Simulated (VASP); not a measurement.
Output of a VASP run:

OSZICAR:
```
       N       E                     dE             d eps       ncg     rms          rms(c)
DAV:   1    -0.326109331940E+02   -0.32611E+02   -0.21021E-04   738   0.445E-02    0.208E-02
DAV:   2    -0.326109276577E+02    0.55363E-05   -0.31158E-05   840   0.183E-02    0.887E-03
DAV:   3    -0.326109257063E+02    0.19514E-05   -0.34482E-06   640   0.609E-03    0.802E-03
DAV:   4    -0.326109246837E+02    0.10226E-05   -0.27762E-06   638   0.505E-03    0.334E-03
DAV:   5    -0.326109245769E+02    0.10682E-06   -0.49689E-07   496   0.213E-03
   1 F= -.32610925E+02 E0= -.32610925E+02  d E =-.911980E-21
```

### OUTCAR
```
------------------------ aborting loop because EDIFF is reached ----------------------------------------
  FORCE on cell =-STRESS in cart. coord.  units (eV):
  Direction    XX          YY          ZZ          XY          YZ          ZX
  --------------------------------------------------------------------------------------
  Total        0.8559547     -2.1705995     -0.2052385      0.0000000      0.0000000      0.0000000
  in kB        1.2306953     -3.1208970     -0.2950928      0.0000000      0.0000000      0.0000000
  external PRESSURE =      -0.7284315 kB  Pullay stress =       0.0000000 kB
  volume of cell :     1114.32
      direct lattice vectors                 reciprocal lattice vectors
     5.082810700  0.000000000  0.000000000     0.196741539  0.000000000  0.000000000
     0.000000000  7.188179745  0.000000000     0.000000000  0.139117278  0.000000000
     0.000000000  0.000000000 30.499167063     0.000000000  0.000000000  0.032787781
 POSITION                                       TOTAL-FORCE (eV/Angst)
 -----------------------------------------------------------------------------------
      0.00000      0.00000      9.04764         0.000000      0.000000      0.015802
      2.54141      3.59409     11.32589         0.000000      0.000000      0.014966
      0.00000      0.00000     13.99165         0.000000      0.000000      0.024776
      2.54141      3.59409     16.50752         0.000000      0.000000     -0.024776
      0.00000      0.00000     19.17328         0.000000      0.000000     -0.014966
      2.54141      3.59409     21.45152         0.000000      0.000000     -0.015802
      2.54141      0.00000     11.39996         0.000000      0.000000      0.014772
      0.00000      3.59409      8.89494         0.000000      0.000000     -0.020485
      2.54141      0.00000     16.51267         0.000000      0.000000      0.025794
      0.00000      3.59409     13.98650         0.000000      0.000000     -0.025794
      2.54141      0.00000     21.60422         0.000000      0.000000      0.020485
      0.00000      3.59409     19.09921         0.000000      0.000000     -0.014772
 -----------------------------------------------------------------------------------
    total drift:                                0.000000      0.000000     -0.000000
  FREE ENERGIE OF THE ION-ELECTRON SYSTEM (eV)
  ---------------------------------------------------
  free  energy   TOTEN  =       -32.6109245769 eV

  energy  without entropy=      -32.6109245769  energy(sigma->0) =      -32.61092458

 total charge

# of ion       s       p       d       tot
------------------------------------------
    1        1.956   5.570   0.019   7.545
    2        1.956   5.573   0.021   7.550
    3        1.956   5.573   0.020   7.548
    4        1.956   5.573   0.020   7.548
    5        1.956   5.573   0.021   7.550
    6        1.956   5.570   0.019   7.545
    7        1.492   2.853   0.001   4.346
    8        1.492   2.834   0.001   4.327
    9        1.492   2.846   0.001   4.339
   10        1.492   2.846   0.001   4.339
   11        1.492   2.834   0.001   4.327
   12        1.492   2.853   0.001   4.346
--------------------------------------------------
tot         20.688  50.499   0.123  71.311
```
(Selected blocks of OUTCAR.)

File POSCAR:
```
KI(110) slab
1
    5.0828107003     0.0000000000     0.0000000000
    0.0000000000     7.1881797454     0.0000000000
    0.0000000000     0.0000000000    30.4991670629
K I
6 6
Direct
  0.0000000000   0.0000000000   0.2966521306
  0.5000000000   0.5000000000   0.3713506683
  0.0000000000   0.0000000000   0.4587550176
  0.5000000000   0.5000000000   0.5412449824
  0.0000000000   0.0000000000   0.6286493317
  0.5000000000   0.5000000000   0.7033478694
  0.5000000000   0.0000000000   0.3737793765
  0.0000000000   0.5000000000   0.2916454682
  0.5000000000   0.0000000000   0.5414138046
  0.0000000000   0.5000000000   0.4585861954
  0.5000000000   0.0000000000   0.7083545318
  0.0000000000   0.5000000000   0.6262206235
```

### Question
Write an INCAR and KPOINTS that could have produced this output.

### Answer
Several could match; the one computed here: the input of the run itself, PBE GGA, plane waves, VASP's PBE PAW potentials (set 64).

**INCAR**
```
# general
SYSTEM   =  KI(110) slab
PREC     =  Normal
ENCUT    =  400
LREAL    =  F
LASPH    =  T

# electronic loop
EDIFF    =  1E-6   # SCF stop (eV)
NELM     =  100   # most electronic steps
NELMIN   =  4
ALGO     =  Normal   # blocked Davidson
LMAXMIX  =  4   # l cut-off of mixed one-centre charges

# smearing
ISMEAR   =  0
SIGMA    =  0.05

# functional
GGA      =  PE

# output
LWAVE    =  F
LCHARG   =  F
LORBIT   =  11
LVHAR    =  T

# other
LDIPOL   =  T
IDIPOL   =  3
DIPOL    =  0.5 0.5 0.5
```

File KPOINTS:
```
Automatic mesh
0
G
 4 3 1
0 0 0
```

POTCAR, in this order: K_sv I (PBE.64 set). Program: vasp_std. Read from the step before: WAVECAR.

The cell is a thin slab with vacuum, built from KI (rock salt): (110) face.
